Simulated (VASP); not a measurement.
Calculation: LDA (Ceperley-Alder, Perdew-Zunger), VASP's LDA PAW potentials (set 64) (plane waves; VASP 6.6.1).

VASP ran on this input.

### INCAR
```
SYSTEM=HfS2
PREC=Accurate; ENCUT=400; LREAL=.False.
LASPH=.True.
EDIFF=1E-7; NELM=100; ALGO=Normal
LMAXMIX=6
ISMEAR=-5
ISIF=2
LWAVE=.False.; LCHARG=.True.; LORBIT=11
NEDOS=601
LEFG=.True.
```

### POSCAR
```
HfS2
1
    1.7792252524    -3.0817083322    -0.0000000000
    1.7792252524     3.0817083322    -0.0000000000
    0.0000000000     0.0000000000     5.6857572967
Hf S
1 2
Direct
  1.0000000000   1.0000000000   0.0000000000
  0.3333330000   0.6666670000   0.2534166901
  0.6666670000   0.3333330000   0.7465833099
```

File KPOINTS:
```
K-points
0
gamma
  8 8 5
0 0 0
```

POTCAR, in this order: Hf_pv S (LDA.64 set). Program: vasp_std.

What VASP printed:

File OUTCAR:
```
 ion  position               nearest neighbor table
   1  0.000  0.000  0.000-   2 2.51   3 2.51   3 2.51   2 2.51   3 2.51   2 2.51
   2  0.333  0.667  0.253-   1 2.51   1 2.51   1 2.51
   3  0.667  0.333  0.747-   1 2.51   1 2.51   1 2.51
  LATTYP: Found a hexagonal cell.
 ALAT       =     3.5584503289
 C/A-ratio  =     1.5978183679
 Subroutine PRICEL returns:
 Original cell was already a primitive cell.
 Subroutine GETGRP returns: Found 12 space group operations
The static configuration has the point symmetry D_3d.
The dynamic configuration has the point symmetry D_3d.
 Subroutine INISYM returns: Found 12 space group operations
 Subroutine IBZKPT returns following result:
 Found     40 irreducible k-points:

 Following reciprocal coordinates:
            Coordinates               Weight
  0.000000  0.000000  0.000000      1.000000
  0.125000  0.000000  0.000000      6.000000
  0.250000  0.000000  0.000000      6.000000
  0.375000  0.000000  0.000000      6.000000
  0.500000  0.000000  0.000000      3.000000
  0.125000  0.125000  0.000000      6.000000
  0.250000  0.125000  0.000000     12.000000
  0.375000  0.125000  0.000000     12.000000
  0.250000  0.250000  0.000000      6.000000
  0.375000  0.250000  0.000000      6.000000
  0.000000  0.000000  0.200000      2.000000
  0.125000  0.000000  0.200000      6.000000
  0.000000  0.125000  0.200000      6.000000
  0.250000  0.000000  0.200000      6.000000
  0.000000  0.250000  0.200000      6.000000
  0.375000  0.000000  0.200000      6.000000
  0.000000  0.375000  0.200000      6.000000
  0.500000  0.000000  0.200000      6.000000
  0.125000  0.125000  0.200000     12.000000
  0.250000  0.125000  0.200000     12.000000
 -0.125000  0.375000  0.200000     12.000000
  0.375000  0.125000  0.200000     12.000000
 -0.125000  0.500000  0.200000     12.000000
  0.250000  0.250000  0.200000     12.000000
  0.375000  0.250000  0.200000     12.000000
  0.000000  0.000000  0.400000      2.000000
  0.125000  0.000000  0.400000      6.000000
  0.000000  0.125000  0.400000      6.000000
  0.250000  0.000000  0.400000      6.000000
  0.000000  0.250000  0.400000      6.000000
  0.375000  0.000000  0.400000      6.000000
  0.000000  0.375000  0.400000      6.000000
  0.500000  0.000000  0.400000      6.000000
  0.125000  0.125000  0.400000     12.000000
  0.250000  0.125000  0.400000     12.000000
 -0.125000  0.375000  0.400000     12.000000
  0.375000  0.125000  0.400000     12.000000
 -0.125000  0.500000  0.400000     12.000000
  0.250000  0.250000  0.400000     12.000000
  0.375000  0.250000  0.400000     12.000000
   k-points           NKPTS =     40   k-points in BZ     NKDIM =     40   number of bands    NBANDS=     15
   number of dos      NEDOS =    601   number of ions     NIONS =      3
   total plane-waves  NPLWV =  23040
   dimension x,y,z NGX =    24 NGY =   24 NGZ =   40
   dimension x,y,z NGXF=    48 NGYF=   48 NGZF=   80
   ions per type =               1   2
   PREC   = accura    normal or accurate (medium, high low for compatibility)
   ISTART =      0    job   : 0-new  1-cont  2-samecut
   ICHARG =      2    charge: 1-file 2-atom 10-const
   ISPIN  =      1    spin polarized calculation?
   LNONCOLLINEAR =      F non collinear calculations
   LSORBIT =      F    spin-orbit coupling
   INIWAV =      1    electr: 0-lowe 1-rand  2-diag
   ENCUT  =  400.0 eV  29.40 Ry    5.42 a.u.   5.80  5.80  9.27*2*pi/ulx,y,z
   NELM   =    100;   NELMIN=  2; NELMDL= -5     # of ELM steps
   EDIFF  = 0.1E-06   stopping-criterion for ELM
   LREAL  =      F    real-space projection
...
```

**OSZICAR**
```
       N       E                     dE             d eps       ncg     rms          rms(c)
DAV:   1     0.775049263042E+02    0.77505E+02   -0.97123E+03  1208   0.107E+03
DAV:   2    -0.220412222336E+02   -0.99546E+02   -0.98354E+02  1536   0.234E+02
DAV:   3    -0.264987320459E+02   -0.44575E+01   -0.44480E+01  1634   0.458E+01
DAV:   4    -0.265524574459E+02   -0.53725E-01   -0.53705E-01  1642   0.573E+00
DAV:   5    -0.265534920230E+02   -0.10346E-02   -0.10344E-02  1692   0.727E-01    0.550E+01
DAV:   6    -0.250118840536E+02    0.15416E+01   -0.52136E+00  1424   0.114E+01    0.398E+01
DAV:   7    -0.249269286030E+02    0.84955E-01   -0.15525E+00  1627   0.788E+00    0.326E+00
DAV:   8    -0.248787795839E+02    0.48149E-01   -0.21139E-01  1480   0.307E+00    0.191E+00
DAV:   9    -0.248747302132E+02    0.40494E-02   -0.37050E-02  1655   0.119E+00    0.715E-01
DAV:  10    -0.248748140706E+02   -0.83857E-04   -0.29050E-03  1564   0.338E-01    0.280E-01
DAV:  11    -0.248748945878E+02   -0.80517E-04   -0.57570E-04  1613   0.151E-01    0.471E-01
DAV:  12    -0.248748103957E+02    0.84192E-04   -0.33363E-04  1557   0.109E-01    0.524E-02
DAV:  13    -0.248748115970E+02   -0.12013E-05   -0.17908E-05  1701   0.304E-02    0.456E-03
DAV:  14    -0.248748116110E+02   -0.14013E-07   -0.43186E-07  1562   0.473E-03
   1 F= -.24874812E+02 E0= -.24874812E+02  d E =0.000000E+00
```

OUTCAR:
```
------------------------ aborting loop because EDIFF is reached ----------------------------------------
  FORCE on cell =-STRESS in cart. coord.  units (eV):
  Direction    XX          YY          ZZ          XY          YZ          ZX
  --------------------------------------------------------------------------------------
  Total       -0.0415810     -0.0415810      0.0038575      0.0000000      0.0000000      0.0000000
  in kB       -1.0684760     -1.0684758      0.0991232      0.0000000      0.0000000      0.0000000
  external PRESSURE =      -0.6792762 kB  Pullay stress =       0.0000000 kB
  volume of cell :       62.35
      direct lattice vectors                 reciprocal lattice vectors
     1.779225252 -3.081708332  0.000000000     0.281021191 -0.162247671  0.000000000
     1.779225252  3.081708332  0.000000000     0.281021191  0.162247671  0.000000000
     0.000000000  0.000000000  5.685757297     0.000000000  0.000000000  0.175878067
  FREE ENERGIE OF THE ION-ELECTRON SYSTEM (eV)
  ---------------------------------------------------
  free  energy   TOTEN  =       -24.8748116110 eV

  energy  without entropy=      -24.8748116110  energy(sigma->0) =      -24.87481161

 total charge

# of ion       s       p       d       tot
------------------------------------------
    1        0.322   6.573   1.549   8.444
    2        1.343   2.422   0.000   3.764
    3        1.343   2.422   0.000   3.764
--------------------------------------------------
tot          3.007  11.417   1.549  15.972

 Electric field gradients after diagonalization (V/A^2)
 (convention: |V_zz| > |V_xx| > |V_yy|)
----------------------------------------------------------------------
 ion       V_xx      V_yy      V_zz     asymmetry (V_yy - V_xx)/ V_zz
----------------------------------------------------------------------
   1      21.832    21.829   -43.661       0.000
   2      -0.374    -0.374     0.748       0.001
   3      -0.374    -0.374     0.748       0.001
```
(Selected blocks of OUTCAR.)

The compound is HfS2 in the 1T layered structure. It was relaxed first, which changed the volume by -7 %.
